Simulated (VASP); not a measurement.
Level of theory: PBE GGA, VASP's PBE PAW potentials (set 64) (plane waves; VASP 6.6.1).

VASP input:

POSCAR:
```
Fe24S48
1.0
  8.8785527114   0.0000000000   0.0000000000
  0.0000000000  10.8211418702   0.0000000000
  0.0000000000   0.0000000000  10.1716565866
Fe S
24 48
Cart
  2.2196381778   2.7052854675   1.6952794883
  0.0000000000   0.0000000000   0.0000000000
  2.2196381778   2.7052854675   5.0858282933
  0.0000000000   0.0000000000   3.3905488050
  2.2196381778   2.7052854675   8.4763770983
  0.0000000000   0.0000000000   6.7811077816
  2.2196381778   8.1158564026   1.6952794883
  0.0000000000   5.4105709351   0.0000000000
  2.2196381778   8.1158564026   5.0858282933
  0.0000000000   5.4105709351   3.3905488050
  2.2196381778   8.1158564026   8.4763770983
  0.0000000000   5.4105709351   6.7811077816
  6.6589145335   2.7052854675   1.6952794883
  4.4392763557   0.0000000000   0.0000000000
  6.6589145335   2.7052854675   5.0858282933
  4.4392763557   0.0000000000   3.3905488050
  6.6589145335   2.7052854675   8.4763770983
  4.4392763557   0.0000000000   6.7811077816
  6.6589145335   8.1158564026   1.6952794883
  4.4392763557   5.4105709351   0.0000000000
  6.6589145335   8.1158564026   5.0858282933
  4.4392763557   5.4105709351   3.3905488050
  6.6589145335   8.1158564026   8.4763770983
  4.4392763557   5.4105709351   6.7811077816
  1.3299628034   4.7514551838   1.6952794883
  3.1093135523   0.6591157513   1.6952794883
  3.5496009813   3.3644012189   0.0000000000
  0.8896753744   2.0461697162   0.0000000000
  1.3299628034   4.7514551838   5.0858282933
  3.1093135523   0.6591157513   5.0858282933
  3.5496009813   3.3644012189   3.3905488050
  0.8896753744   2.0461697162   3.3905488050
  1.3299628034   4.7514551838   8.4763770983
  3.1093135523   0.6591157513   8.4763770983
  3.5496009813   3.3644012189   6.7811077816
  0.8896753744   2.0461697162   6.7811077816
  1.3299628034  10.1620261189   1.6952794883
  3.1093135523   6.0696866864   1.6952794883
  3.5496009813   8.7749721540   0.0000000000
  0.8896753744   7.4567406513   0.0000000000
  1.3299628034  10.1620261189   5.0858282933
  3.1093135523   6.0696866864   5.0858282933
  3.5496009813   8.7749721540   3.3905488050
  0.8896753744   7.4567406513   3.3905488050
  1.3299628034  10.1620261189   8.4763770983
  3.1093135523   6.0696866864   8.4763770983
  3.5496009813   8.7749721540   6.7811077816
  0.8896753744   7.4567406513   6.7811077816
  5.7692391591   4.7514551838   1.6952794883
  7.5485899080   0.6591157513   1.6952794883
  7.9888773370   3.3644012189   0.0000000000
  5.3289517301   2.0461697162   0.0000000000
  5.7692391591   4.7514551838   5.0858282933
  7.5485899080   0.6591157513   5.0858282933
  7.9888773370   3.3644012189   3.3905488050
  5.3289517301   2.0461697162   3.3905488050
  5.7692391591   4.7514551838   8.4763770983
  7.5485899080   0.6591157513   8.4763770983
  7.9888773370   3.3644012189   6.7811077816
  5.3289517301   2.0461697162   6.7811077816
  5.7692391591  10.1620261189   1.6952794883
  7.5485899080   6.0696866864   1.6952794883
  7.9888773370   8.7749721540   0.0000000000
  5.3289517301   7.4567406513   0.0000000000
  5.7692391591  10.1620261189   5.0858282933
  7.5485899080   6.0696866864   5.0858282933
  7.9888773370   8.7749721540   3.3905488050
  5.3289517301   7.4567406513   3.3905488050
  5.7692391591  10.1620261189   8.4763770983
  7.5485899080   6.0696866864   8.4763770983
  7.9888773370   8.7749721540   6.7811077816
  5.3289517301   7.4567406513   6.7811077816
```

### KPOINTS
```
K-points
0
Gamma
 1 1 1
```

### INCAR
```
SYSTEM = Fe24S48
PREC = Normal
ENCUT = 400
EDIFF = 1E-5
NELM = 100
ALGO = Fast
LREAL = Auto
LASPH = .TRUE.
ISMEAR = 0
SIGMA = 0.05
GGA = PE
LMAXMIX = 4
LWAVE = .TRUE.
LCHARG = .FALSE.
NELMIN = 4
SYMPREC = 1E-4
IBRION = 2
ISIF = 2
NSW = 20
EDIFFG = -0.03
```

POTCAR, in this order: Fe S (PBE.64 set). Program: vasp_gam.

Output

File OUTCAR:
```
 ion  position               nearest neighbor table
   1  0.250  0.250  0.167-  25 2.23  26 2.23  31 2.25  32 2.25  27 2.25  28 2.25
   2  0.000  0.000  0.000-  28 2.23  63 2.23  45 2.25  50 2.25  58 2.25  37 2.25
   3  0.250  0.250  0.500-  29 2.23  30 2.23  31 2.25  32 2.25  35 2.25  36 2.25
   4  0.000  0.000  0.333-  32 2.23  67 2.23  50 2.25  37 2.25  54 2.25  41 2.25
   5  0.250  0.250  0.833-  33 2.23  34 2.23  35 2.25  36 2.25  27 2.25  28 2.25
   6  0.000  0.000  0.667-  36 2.23  71 2.23  58 2.25  45 2.25  41 2.25  54 2.25
   7  0.250  0.750  0.167-  37 2.23  38 2.23  43 2.25  44 2.25  39 2.25  40 2.25
   8  0.000  0.500  0.000-  40 2.23  51 2.23  25 2.25  33 2.25  62 2.25  70 2.25
   9  0.250  0.750  0.500-  41 2.23  42 2.23  43 2.25  44 2.25  47 2.25  48 2.25
  10  0.000  0.500  0.333-  44 2.23  55 2.23  25 2.25  62 2.25  29 2.25  66 2.25
  11  0.250  0.750  0.833-  45 2.23  46 2.23  47 2.25  48 2.25  39 2.25  40 2.25
  12  0.000  0.500  0.667-  48 2.23  59 2.23  33 2.25  70 2.25  66 2.25  29 2.25
  13  0.750  0.250  0.167-  49 2.23  50 2.23  55 2.25  56 2.25  51 2.25  52 2.25
  14  0.500  0.000  0.000-  39 2.23  52 2.23  26 2.25  34 2.25  61 2.25  69 2.25
  15  0.750  0.250  0.500-  53 2.23  54 2.23  55 2.25  56 2.25  59 2.25  60 2.25
  16  0.500  0.000  0.333-  43 2.23  56 2.23  26 2.25  61 2.25  30 2.25  65 2.25
  17  0.750  0.250  0.833-  57 2.23  58 2.23  59 2.25  60 2.25  51 2.25  52 2.25
  18  0.500  0.000  0.667-  47 2.23  60 2.23  34 2.25  69 2.25  65 2.25  30 2.25
  19  0.750  0.750  0.167-  61 2.23  62 2.23  67 2.25  68 2.25  63 2.25  64 2.25
  20  0.500  0.500  0.000-  27 2.23  64 2.23  46 2.25  49 2.25  57 2.25  38 2.25
  21  0.750  0.750  0.500-  65 2.23  66 2.23  67 2.25  68 2.25  71 2.25  72 2.25
  22  0.500  0.500  0.333-  31 2.23  68 2.23  49 2.25  38 2.25  53 2.25  42 2.25
  23  0.750  0.750  0.833-  69 2.23  70 2.23  71 2.25  72 2.25  63 2.25  64 2.25
  24  0.500  0.500  0.667-  35 2.23  72 2.23  57 2.25  46 2.25  42 2.25  53 2.25
  25  0.150  0.439  0.167-  38 2.21   1 2.23  10 2.25   8 2.25
  26  0.350  0.061  0.167-  37 2.21   1 2.23  16 2.25  14 2.25
  27  0.400  0.311  0.000-  52 2.21  20 2.23   1 2.25   5 2.25
  28  0.100  0.189  0.000-  51 2.21   2 2.23   5 2.25   1 2.25
  29  0.150  0.439  0.500-  42 2.21   3 2.23  12 2.25  10 2.25
  30  0.350  0.061  0.500-  41 2.21   3 2.23  18 2.25  16 2.25
  31  0.400  0.311  0.333-  56 2.21  22 2.23   1 2.25   3 2.25
  32  0.100  0.189  0.333-  55 2.21   4 2.23   1 2.25   3 2.25
  33  0.150  0.439  0.833-  46 2.21   5 2.23  12 2.25   8 2.25
  34  0.350  0.061  0.833-  45 2.21   5 2.23  18 2.25  14 2.25
  35  0.400  0.311  0.667-  60 2.21  24 2.23   5 2.25   3 2.25
  36  0.100  0.189  0.667-  59 2.21   6 2.23   5 2.25   3 2.25
  37  0.150  0.939  0.167-  26 2.21   7 2.23   4 2.25   2 2.25
  38  0.350  0.561  0.167-  25 2.21   7 2.23  22 2.25  20 2.25
  39  0.400  0.811  0.000-  64 2.21  14 2.23   7 2.25  11 2.25
...
```

File OSZICAR:
```
       N       E                     dE             d eps       ncg     rms          rms(c)
DAV:   1     0.650389449922E+04    0.65039E+04   -0.18109E+05   576   0.159E+03
DAV:   2     0.117670105833E+04   -0.53272E+04   -0.51064E+04   576   0.479E+02
DAV:   3    -0.146771361329E+03   -0.13235E+04   -0.11683E+04   728   0.243E+02
DAV:   4    -0.447457048839E+03   -0.30069E+03   -0.27986E+03   912   0.114E+02
DAV:   5    -0.469274953484E+03   -0.21818E+02   -0.21444E+02   888   0.321E+01    0.968E+01
RMM:   6    -0.518442700859E+03   -0.49168E+02   -0.10123E+03   587   0.103E+02    0.102E+02
RMM:   7    -0.431650961628E+03    0.86792E+02   -0.34817E+02   576   0.688E+01    0.310E+01
RMM:   8    -0.432401111762E+03   -0.75015E+00   -0.14401E+01   619   0.712E+00    0.162E+01
RMM:   9    -0.431677420987E+03    0.72369E+00   -0.12574E+01   678   0.951E+00    0.728E+00
RMM:  10    -0.432025685805E+03   -0.34826E+00   -0.40333E+00   748   0.241E+00    0.321E+00
RMM:  11    -0.432018417367E+03    0.72684E-02   -0.64795E-01   609   0.201E+00    0.223E+00
RMM:  12    -0.432013860765E+03    0.45566E-02   -0.26997E-01   618   0.150E+00    0.844E-01
RMM:  13    -0.432031345047E+03   -0.17484E-01   -0.19654E-01   816   0.528E-01    0.237E-01
RMM:  14    -0.432035826872E+03   -0.44818E-02   -0.44809E-02   799   0.178E-01    0.486E-01
RMM:  15    -0.432035461991E+03    0.36488E-03   -0.83050E-03   711   0.137E-01    0.106E-01
RMM:  16    -0.432035732416E+03   -0.27043E-03   -0.30601E-03   790   0.582E-02    0.430E-02
RMM:  17    -0.432035781326E+03   -0.48910E-04   -0.62888E-04   717   0.261E-02    0.228E-02
RMM:  18    -0.432035780519E+03    0.80623E-06   -0.94437E-05   469   0.159E-02
   1 F= -.43203578E+03 E0= -.43203578E+03  d E =-.432036E+03
       N       E                     dE             d eps       ncg     rms          rms(c)
DAV:   1    -0.432066038710E+03   -0.30257E-01   -0.13553E+01   672   0.539E+00    0.309E+00
RMM:   2    -0.432170299844E+03   -0.10426E+00   -0.11745E+00   660   0.296E+00    0.123E+00
RMM:   3    -0.432208124383E+03   -0.37825E-01   -0.37282E-01   691   0.112E+00    0.119E+00
RMM:   4    -0.432210391545E+03   -0.22672E-02   -0.59556E-02   660   0.676E-01    0.102E+00
RMM:   5    -0.432206252984E+03    0.41386E-02   -0.15933E-02   604   0.387E-01    0.511E-01
RMM:   6    -0.432209014580E+03   -0.27616E-02   -0.24456E-02   674   0.259E-01    0.380E-01
RMM:   7    -0.432208769923E+03    0.24466E-03   -0.42458E-03   746   0.123E-01    0.324E-01
RMM:   8    -0.432208537952E+03    0.23197E-03   -0.62230E-04   695   0.446E-02    0.251E-01
RMM:   9    -0.432206854822E+03    0.16831E-02   -0.77526E-03   896   0.114E-01    0.157E-01
RMM:  10    -0.432207536431E+03   -0.68161E-03   -0.30059E-03   794   0.816E-02    0.156E-01
RMM:  11    -0.432207263639E+03    0.27279E-03   -0.21142E-04   600   0.288E-02    0.123E-01
RMM:  12    -0.432206958226E+03    0.30541E-03   -0.39514E-04   638   0.290E-02    0.649E-02
RMM:  13    -0.432206891576E+03    0.66650E-04   -0.11795E-03   799   0.445E-02    0.266E-02
RMM:  14    -0.432206881225E+03    0.10351E-04   -0.51408E-05   483   0.157E-02    0.149E-02
RMM:  15    -0.432206880902E+03    0.32311E-06   -0.66381E-06   336   0.769E-03
   2 F= -.43220688E+03 E0= -.43220688E+03  d E =-.171100E+00
       N       E                     dE             d eps       ncg     rms          rms(c)
DAV:   1    -0.432187964236E+03    0.18917E-01   -0.47677E+00   656   0.319E+00    0.182E+00
RMM:   2    -0.432222709215E+03   -0.34745E-01   -0.39418E-01   657   0.171E+00    0.763E-01
RMM:   3    -0.432235039786E+03   -0.12331E-01   -0.12052E-01   699   0.629E-01    0.573E-01
RMM:   4    -0.432236052411E+03   -0.10126E-02   -0.20133E-02   642   0.411E-01    0.487E-01
RMM:   5    -0.432234437024E+03    0.16154E-02   -0.61933E-03   596   0.266E-01    0.215E-01
RMM:   6    -0.432235047314E+03   -0.61029E-03   -0.49162E-03   679   0.118E-01    0.140E-01
RMM:   7    -0.432235008146E+03    0.39168E-04   -0.84225E-04   745   0.541E-02    0.122E-01
RMM:   8    -0.432234981150E+03    0.26997E-04   -0.16508E-04   528   0.229E-02    0.110E-01
RMM:   9    -0.432234687137E+03    0.29401E-03   -0.16663E-03   878   0.537E-02    0.479E-02
RMM:  10    -0.432234792454E+03   -0.10532E-03   -0.38107E-04   742   0.311E-02    0.662E-02
RMM:  11    -0.432234723907E+03    0.68547E-04   -0.47743E-05   478   0.153E-02    0.417E-02
RMM:  12    -0.432234687884E+03    0.36024E-04   -0.34611E-04   714   0.232E-02    0.123E-02
RMM:  13    -0.432234687069E+03    0.81497E-06   -0.14159E-05   336   0.115E-02
   3 F= -.43223469E+03 E0= -.43223469E+03  d E =-.198907E+00
```

File OUTCAR:
```
------------------------ aborting loop because EDIFF is reached ----------------------------------------
  FORCE on cell =-STRESS in cart. coord.  units (eV):
  Direction    XX          YY          ZZ          XY          YZ          ZX
  --------------------------------------------------------------------------------------
  Total       -1.4958045     -1.2652884      2.1140715      0.0000000      0.0000000      0.0000000
  in kB       -2.4523275     -2.0744031      3.4659580      0.0000000      0.0000000      0.0000000
  external PRESSURE =      -0.3535909 kB  Pullay stress =       0.0000000 kB
  volume of cell :      977.25
      direct lattice vectors                 reciprocal lattice vectors
     8.878552711  0.000000000  0.000000000     0.112630970  0.000000000  0.000000000
     0.000000000 10.821141870  0.000000000     0.000000000  0.092411689  0.000000000
     0.000000000  0.000000000 10.171656587     0.000000000  0.000000000  0.098312403
  FREE ENERGIE OF THE ION-ELECTRON SYSTEM (eV)
  ---------------------------------------------------
  free  energy   TOTEN  =      -432.2346870689 eV

  energy  without entropy=     -432.2346870689  energy(sigma->0) =     -432.23468707

 reached required accuracy - stopping structural energy minimisation
```
(Selected blocks of OUTCAR.)

CONTCAR:
```
Fe24S48
   1.00000000000000
     8.8785527113999994    0.0000000000000000    0.0000000000000000
     0.0000000000000000   10.8211418702000000    0.0000000000000000
     0.0000000000000000    0.0000000000000000   10.1716565865999993
  Fe              S
    24    48
Direct
     0.2500000000000000    0.2500000000000000    0.1666669999999968
     0.0000000000000000    0.0000000000000000    0.0000000000000000
     0.2500000000000000    0.2500000000000000    0.5000000000000000
     0.0000000000000000    0.0000000000000000    0.3333330000000032
     0.2500000000000000    0.2500000000000000    0.8333330000000032
     0.0000000000000000    0.0000000000000000    0.6666669999999968
     0.2500000000000000    0.7500000000000000    0.1666669999999968
     0.0000000000000000    0.5000000000000000    0.0000000000000000
     0.2500000000000000    0.7500000000000000    0.5000000000000000
     0.0000000000000000    0.5000000000000000    0.3333330000000032
     0.2500000000000000    0.7500000000000000    0.8333330000000032
     0.0000000000000000    0.5000000000000000    0.6666669999999968
     0.7500000000000000    0.2500000000000000    0.1666669999999968
     0.5000000000000000    0.0000000000000000    0.0000000000000000
     0.7500000000000000    0.2500000000000000    0.5000000000000000
     0.5000000000000000    0.0000000000000000    0.3333330000000032
     0.7500000000000000    0.2500000000000000    0.8333330000000032
     0.5000000000000000    0.0000000000000000    0.6666669999999968
     0.7500000000000000    0.7500000000000000    0.1666669999999968
     0.5000000000000000    0.5000000000000000    0.0000000000000000
     0.7500000000000000    0.7500000000000000    0.5000000000000000
     0.5000000000000000    0.5000000000000000    0.3333330000000032
     0.7500000000000000    0.7500000000000000    0.8333330000000032
     0.5000000000000000    0.5000000000000000    0.6666669999999968
     0.1476301278830318    0.4375560664448141    0.1666669999999968
     0.3523698721169682    0.0624439335551859    0.1666669999999968
     0.3976301278830318    0.3124439335551859    0.0000000000000000
     0.1023698721169682    0.1875560664448141    0.0000000000000000
     0.1476301278830318    0.4375560664448141    0.5000000000000000
     0.3523698721169682    0.0624439335551859    0.5000000000000000
     0.3976301278830318    0.3124439335551859    0.3333330000000032
     0.1023698721169682    0.1875560664448141    0.3333330000000032
     0.1476301278830318    0.4375560664448141    0.8333330000000032
     0.3523698721169682    0.0624439335551859    0.8333330000000032
     0.3976301278830318    0.3124439335551859    0.6666669999999968
     0.1023698721169682    0.1875560664448141    0.6666669999999968
     0.1476301278830318    0.9375560664448142    0.1666669999999968
     0.3523698721169682    0.5624439335551858    0.1666669999999968
     0.3976301278830318    0.8124439335551858    0.0000000000000000
     0.1023698721169682    0.6875560664448142    0.0000000000000000
     0.1476301278830318    0.9375560664448142    0.5000000000000000
     0.3523698721169682    0.5624439335551858    0.5000000000000000
     0.3976301278830318    0.8124439335551858    0.3333330000000032
     0.1023698721169682    0.6875560664448142    0.3333330000000032
     0.1476301278830318    0.9375560664448142    0.8333330000000032
     0.3523698721169682    0.5624439335551858    0.8333330000000032
     0.3976301278830318    0.8124439335551858    0.6666669999999968
     0.1023698721169682    0.6875560664448142    0.6666669999999968
     0.6476301278830319    0.4375560664448141    0.1666669999999968
     0.8523698721169681    0.0624439335551859    0.1666669999999968
     0.8976301278830319    0.3124439335551859    0.0000000000000000
     0.6023698721169681    0.1875560664448141    0.0000000000000000
     0.6476301278830319    0.4375560664448141    0.5000000000000000
     0.8523698721169681    0.0624439335551859    0.5000000000000000
     0.8976301278830319    0.3124439335551859    0.3333330000000032
     0.6023698721169681    0.1875560664448141    0.3333330000000032
     0.6476301278830319    0.4375560664448141    0.8333330000000032
     0.8523698721169681    0.0624439335551859    0.8333330000000032
     0.8976301278830319    0.3124439335551859    0.6666669999999968
     0.6023698721169681    0.1875560664448141    0.6666669999999968
     0.6476301278830319    0.9375560664448142    0.1666669999999968
     0.8523698721169681    0.5624439335551858    0.1666669999999968
     0.8976301278830319    0.8124439335551858    0.0000000000000000
     0.6023698721169681    0.6875560664448142    0.0000000000000000
     0.6476301278830319    0.9375560664448142    0.5000000000000000
     0.8523698721169681    0.5624439335551858    0.5000000000000000
     0.8976301278830319    0.8124439335551858    0.3333330000000032
     0.6023698721169681    0.6875560664448142    0.3333330000000032
     0.6476301278830319    0.9375560664448142    0.8333330000000032
     0.8523698721169681    0.5624439335551858    0.8333330000000032
     0.8976301278830319    0.8124439335551858    0.6666669999999968
     0.6023698721169681    0.6875560664448142    0.6666669999999968
```

The supercell is sampled at Γ alone, which is coarse: total energies, pressure and levels can be off, energies of defects by several tenths of an eV.

The cell is a supercell, built from a database entry that may be metastable or hypothetical. The run is not spin-polarised, so no magnetic state was tried.
